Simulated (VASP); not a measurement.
# Na3Lu5 (R-3m) in VASP: single point with PBEsol

Aim: the single point of Na3Lu5 with PBEsol.

All numbers are computed with VASP 6.6.1; they aren't measurements. Logs are shortened: lines on timing, memory, paths and dates and some standing lists are left out, and cuts for length are marked.

## Step 1: The cell of the first run

The structure is trigonal, space group R-3m (No. 166). Conventional cell: a = 6.783 Å, b = 6.783 Å, c = 17.440 Å, α = 90.00°, β = 90.00°, γ = 120.00°. Within 4.5 Å of Na (site symmetry 2/m) lie 4 Na at 3.39 Å and 8 Lu at 3.39 to 3.50 Å. Lu (site symmetry -3m) has 6 Na at 3.39 Å and 6 Lu at 3.50 Å within 4.5 Å. Lu (site symmetry -3m) has 6 Lu at 3.39 Å and 6 Na at 3.50 Å within 4.5 Å. Lu (site symmetry 2/m) has 8 Lu at 3.39 to 3.50 Å and 4 Na at 3.50 Å within 4.5 Å.

## Step 2: Single point, PBEsol

INCAR

```
ALGO = Normal ; EDIFF = 1E-7
ENCUT = 520 ; GGA = PS
ISIF = 2 ; ISMEAR = 1
LASPH = True ; LCHARG = False
LREAL = False ; LWAVE = False
NBANDS = 83 ; NELM = 60
PREC = Accurate ; SIGMA = 0.1
```

KPOINTS

```
k-points
0
Gamma
  4 4 4
```

POSCAR

```
Na3Lu5
1.0
   -0.1590030238      4.9549659739      4.9549659739
    4.7959629501      0.0000000000      4.7959629501
    4.7959629501      4.7959629501      0.0000000000
Na Lu
3 5
Direct
    0.0000000000      0.0000000000      0.0000000000
    0.0000000000      0.0000000000      0.5000000000
    0.0000000000      0.5000000000      0.0000000000
    0.0000000000      0.5000000000      0.5000000000
    0.5000000000      0.0000000000      0.0000000000
    0.5000000000      0.0000000000      0.5000000000
    0.5000000000      0.5000000000      0.0000000000
    0.5000000000      0.5000000000      0.5000000000
```

Potentials or basis: VASP PAW PBE potentials, release 64 (Na_pv, Lu).

Run with:

```sh
$ cat potpaw_PBE.64/Na_pv/POTCAR potpaw_PBE.64/Lu/POTCAR > POTCAR
$ mpirun -np 1 vasp_std > vasp.out
```

OUTCAR:

```text
EDIFF = 1E-7
   ENCUT = 520
   GGA = PS
   ISIF = 2
   ISMEAR = 1
   LASPH = True
   LREAL = False
   NELM = 60
   PREC = Accurate

 ion  position               nearest neighbor table
   1  0.000  0.000  0.000-
   2  0.000  0.000  0.500-
   3  0.000  0.500  0.000-
   4  0.000  0.500  0.500-   6 3.50   6 3.50   8 3.50   7 3.50   7 3.50   8 3.50
   5  0.500  0.000  0.000-   6 3.39   7 3.39   6 3.39   8 3.39   7 3.39   8 3.39
   6  0.500  0.000  0.500-   5 3.39   8 3.39   5 3.39   7 3.39   7 3.39   8 3.39   4 3.50   4 3.50

   7  0.500  0.500  0.000-   5 3.39   8 3.39   6 3.39   8 3.39   5 3.39   6 3.39   4 3.50   4 3.50

   8  0.500  0.500  0.500-   6 3.39   7 3.39   5 3.39   7 3.39   5 3.39   6 3.39   4 3.50   4 3.50

  LATTYP: Found a trigonal (rhomboedric) cell.
 ALAT       =     7.0091838017
 COS(alpha) =     0.5318158126

  Lattice vectors:

 A1 = (  -4.9549659739,   4.9549659739,   0.1590030238)
 A2 = (  -4.9549659739,   0.1590030238,   4.9549659739)
 A3 = (  -0.1590030238,   4.9549659739,   4.9549659739)

Analysis of symmetry for initial positions (statically):
=====================================================================
 Subroutine PRICEL returns:
 Original cell was already a primitive cell.

 Routine SETGRP: Setting up the symmetry group for a
 trigonal (rhombohedral) supercell.

 Subroutine GETGRP returns: Found 12 space group operations
 (whereof  4 operations were pure point group operations)
 out of a pool of 12 trial point group operations.

The static configuration has the point symmetry C_2h.
 The point group associated with its full space group is D_3d.

Analysis of symmetry for dynamics (positions and initial velocities):
=====================================================================
 Subroutine PRICEL returns:
 Original cell was already a primitive cell.

 Routine SETGRP: Setting up the symmetry group for a
 trigonal (rhombohedral) supercell.

 Subroutine GETGRP returns: Found 12 space group operations
 (whereof  4 operations were pure point group operations)
 out of a pool of 12 trial point group operations.

The dynamic configuration has the point symmetry C_2h.
 The point group associated with its full space group is D_3d.

 Subroutine INISYM returns: Found 12 space group operations
 (whereof  4 operations are pure point group operations),
 and found     1 'primitive' translations

----------------------------------------------------------------------------------------

                                     Primitive cell

  volume of cell :     231.5982

  direct lattice vectors                    reciprocal lattice vectors
    -0.159003024  4.954965974  4.954965974    -0.099315370  0.099315370  0.099315370
     4.795962950  0.000000000  4.795962950     0.102608023 -0.102608023  0.105900677
     4.795962950  4.795962950  0.000000000     0.102608023  0.105900677 -0.102608023

  length of vectors
     7.009183802  6.782515849  6.782515849     0.172019266  0.179643442  0.179643442

  position of ions in fractional coordinates (direct lattice)
     0.000000000  0.000000000  0.000000000
     0.000000000  0.000000000  0.500000000
     0.000000000  0.500000000  0.000000000
     0.000000000  0.500000000  0.500000000
     0.500000000  0.000000000  0.000000000
     0.500000000  0.000000000  0.500000000
     0.500000000  0.500000000  0.000000000
     0.500000000  0.500000000  0.500000000

  ion indices of the primitive-cell ions
   primitive index   ion index
                 1           1
                 2           2
                 3           3
                 4           4
                 5           5
                 6           6
                 7           7
                 8           8

----------------------------------------------------------------------------------------

 KPOINTS: k-points

Automatic generation of k-mesh.
 Grid dimensions read from file:
 generate k-points for:    4    4    4

 Generating k-lattice:

  Cartesian coordinates                     Fractional coordinates (reciprocal lattice)
    -0.024828842  0.024828842  0.024828842     0.250000000  0.000000000  0.000000000
     0.025652006 -0.025652006  0.026475169     0.000000000  0.250000000  0.000000000
     0.025652006  0.026475169 -0.025652006     0.000000000  0.000000000  0.250000000

  Length of vectors
     0.043004817  0.044910860  0.044910860

  Shift w.r.t. Gamma in fractional coordinates (k-lattice)
     0.000000000  0.000000000  0.000000000

 Subroutine IBZKPT returns following result:
 ===========================================

 Found     13 irreducible k-points:

 Following reciprocal coordinates:
            Coordinates               Weight
  0.000000  0.000000  0.000000      1.000000
  0.250000  0.000000  0.000000      2.000000
  0.500000  0.000000  0.000000      1.000000
  0.000000  0.250000  0.000000      6.000000
  0.250000  0.250000  0.000000      6.000000
  0.500000  0.250000  0.000000      6.000000
 -0.250000  0.250000  0.000000      6.000000
  0.000000  0.500000  0.000000      3.000000
  0.250000  0.500000  0.000000      6.000000
  0.500000  0.500000  0.000000      3.000000
  0.000000  0.500000  0.250000     12.000000
  0.250000  0.500000  0.250000      6.000000
 -0.250000  0.500000  0.250000      6.000000
   k-points           NKPTS =     13   k-points in BZ     NKDIM =     13   number of bands    NBANDS=     83
   number of dos      NEDOS =    301   number of ions     NIONS =      8
   total plane-waves  NPLWV = 135000
   dimension x,y,z NGX =    54 NGY =   50 NGZ =   50
   dimension x,y,z NGXF=   108 NGYF=  100 NGZF=  100
   ions per type =               3   5
   NGX,Y,Z   is equivalent  to a cutoff of  12.81, 12.26, 12.26 a.u.
   NGXF,Y,Z  is equivalent  to a cutoff of  25.62, 24.51, 24.51 a.u.
 SYSTEM =  unknown system
   PREC   = accura    normal or accurate (medium, high low for compatibility)
   ISTART =      0    job   : 0-new  1-cont  2-samecut
   ICHARG =      2    charge: 1-file 2-atom 10-const
   ISPIN  =      1    spin polarized calculation?
   LNONCOLLINEAR =      F non collinear calculations
   LSORBIT =      F    spin-orbit coupling
   LASPH  =      T    aspherical Exc in radial PAW
   ENCUT  =  520.0 eV  38.22 Ry    6.18 a.u.  13.03 12.61 12.61*2*pi/ulx,y,z
   NELM   =     60;   NELMIN=  2; NELMDL= -5     # of ELM steps
   EDIFF  = 0.1E-06   stopping-criterion for ELM
   LREAL  =      F    real-space projection
   EDIFFG = 0.1E-05   stopping-criterion for IOM
   NSW    =      0    number of steps for IOM
   IBRION =     -1    ionic relax: 0-MD 1-quasi-New 2-CG
   NFREE  =      0    steps in history (QN), initial steepest desc. (CG)
   ISIF   =      2    stress and relaxation
   ISYM   =      2    0-nonsym 1-usesym 2-fastsym
   POTIM  = 0.5000    time-step for ionic-motion
   TEBEG  =    0.0;   TEEND  =   0.0 temperature during run
   PSTRESS=    0.0 pullay stress
   NELECT =     146.0000    total number of electrons
   NUPDOWN=      -1.0000    fix difference up-down
   EMIN   =  10.00;   EMAX   =-10.00  energy-range for DOS
   EFERMI =   0.00;   METHOD = LEGACY
   ISMEAR =     1;   SIGMA  =   0.10  broadening in eV -4-tet -1-fermi 0-gaus
   EFERMI_NEDOS =   21; number of points for ismear=-14 and -15
   IALGO  =     38    algorithm
   IMIX   =      4    mixing-type and parameters
     AMIX     =   0.40;   BMIX     =  1.00
     AMIX_MAG =   1.60;   BMIX_MAG =  1.00
  volume/ion in A,a.u.               =      28.95       195.36
  Fermi-wavevector in a.u.,A,eV,Ry     =   1.403721  2.652648 26.809355  1.970432
  Thomas-Fermi vector in A             =   2.526354
   LORBIT       =      0    0 simple, 1 ext, 2 COOP (PROOUT), +10 PAW based schemes
   GGA     = PS    functional components
   LHFCALC =     F    Hartree Fock is set to
   AEXX    =    0.0000 exact exchange contribution
   IVDW    =     0    specifies the selected vdW correction
   LEPSILON=     F    determine dielectric tensor
   LRPA    =     F    only Hartree local field effects (RPA)
 non-spin polarized calculation
 Methfessel and Paxton  Order N= 1 SIGMA  =   0.10
  energy-cutoff  :      520.00
  volume of cell :      231.60
 maximum number of plane-waves:      6280
 NGX is ok and might be reduce to    54
   NGX = 27   NGY = 25   NGZ = 25

 number of electron     145.9999956 magnetization

 Free energy of the ion-electron system (eV)
  ---------------------------------------------------
  ext. energy  EPLUGINS =         0.00000000
  ---------------------------------------------------
  free energy    TOTEN  =       -26.02642297 eV

  energy without entropy =      -26.03023417  energy(sigma->0) =      -26.02769337

 E-fermi :   1.7469     XC(G=0):  -9.5336

 val. band max:        1.7186394223   @ k =   0.2500   0.5000   0.0000
 cond. band min:       1.7649744309   @ k =  -0.2500   0.2500   0.0000
 fundamental gap:      0.0463350086
 Fermi energy:         1.7469017405

 k-point     1 :       0.0000    0.0000    0.0000
  band No.  band energies     occupation
      1     -55.2608      2.00000
      2     -55.0901      2.00000
      3     -54.7805      2.00000
      4     -54.7623      2.00000
      5     -54.7623      2.00000
      6     -25.9582      2.00000
[... 75 lines left out ...]
     82       3.7782      0.00000
     83       3.9006      0.00000

 k-point     2 :       0.2500    0.0000    0.0000
  band No.  band energies     occupation
      1     -55.2608      2.00000
      2     -55.0901      2.00000
      3     -54.7806      2.00000
      4     -54.7623      2.00000
      5     -54.7623      2.00000
      6     -25.9529      2.00000
[... 75 lines left out ...]
     82       3.9858      0.00000
     83       4.0039      0.00000
[... 858 lines left out ...]
     82       3.4860     -0.00000
     83       3.7602      0.00000

 k-point    13 :      -0.2500    0.5000    0.2500
  band No.  band energies     occupation
      1     -55.2608      2.00000
      2     -55.0898      2.00000
      3     -54.7747      2.00000
      4     -54.7685      2.00000
      5     -54.7623      2.00000
      6     -25.9518      2.00000
[... 75 lines left out ...]
     82       2.9964     -0.00000
     83       3.8705      0.00000

------------------------ aborting loop because EDIFF is reached ----------------------------------------

  FORCE on cell =-STRESS in cart. coord.  units (eV):
  Direction    XX          YY          ZZ          XY          YZ          ZX
  --------------------------------------------------------------------------------------
  -------------------------------------------------------------------------------------
  Total        0.0675918      0.0675918      0.0675918     -0.0068027      0.0068027     -0.0068027
  in kB        0.4675942      0.4675942      0.4675942     -0.0470603      0.0470603     -0.0470603
  external PRESSURE =       0.4675942 kB  Pullay stress =       0.0000000 kB

 VOLUME and BASIS-vectors are now :
 -----------------------------------------------------------------------------
  energy-cutoff  :      520.00
  volume of cell :      231.60
      direct lattice vectors                 reciprocal lattice vectors
    -0.159003024  4.954965974  4.954965974    -0.099315370  0.099315370  0.099315370
     4.795962950  0.000000000  4.795962950     0.102608023 -0.102608023  0.105900677
     4.795962950  4.795962950  0.000000000     0.102608023  0.105900677 -0.102608023

 POSITION                                       TOTAL-FORCE (eV/Angst)
 -----------------------------------------------------------------------------------
      0.00000      0.00000      0.00000         0.000000      0.000000      0.000000
      2.39798      2.39798      0.00000         0.000000      0.000000      0.000000
      2.39798      0.00000      2.39798         0.000000      0.000000      0.000000
      4.79596      2.39798      2.39798         0.000000     -0.000000     -0.000000
     -0.07950      2.47748      2.47748        -0.000000      0.000000      0.000000
      2.31848      4.87546      2.47748        -0.000000      0.000000      0.000000
      2.31848      2.47748      4.87546        -0.000000      0.000000      0.000000
      4.71646      4.87546      4.87546        -0.000000      0.000000      0.000000
 -----------------------------------------------------------------------------------
    total drift:                               -0.000000      0.000000     -0.000000

  FREE ENERGIE OF THE ION-ELECTRON SYSTEM (eV)
  ---------------------------------------------------
  free  energy   TOTEN  =       -26.0264229720 eV

  energy  without entropy=      -26.0302341715  energy(sigma->0) =      -26.02769337
```

Run time: 13 min. Hardware: 1 thread of Intel Xeon 8259CL, shared host; peak memory 0.47 GiB.

What came out:

- Free energy: -26.0264 eV
- Pressure: 0.0 GPa
- Band gap on the k mesh: zero (bands 73 and 74 overlap by 0.35 eV)

Caveat: the PAW data sets were made with another functional, which shifts forces and pressure a little; spin-orbit coupling is left out, which moves the levels of the heavy elements.

The gap in the log of VASP goes by the Fermi energy; the results here count the filled bands.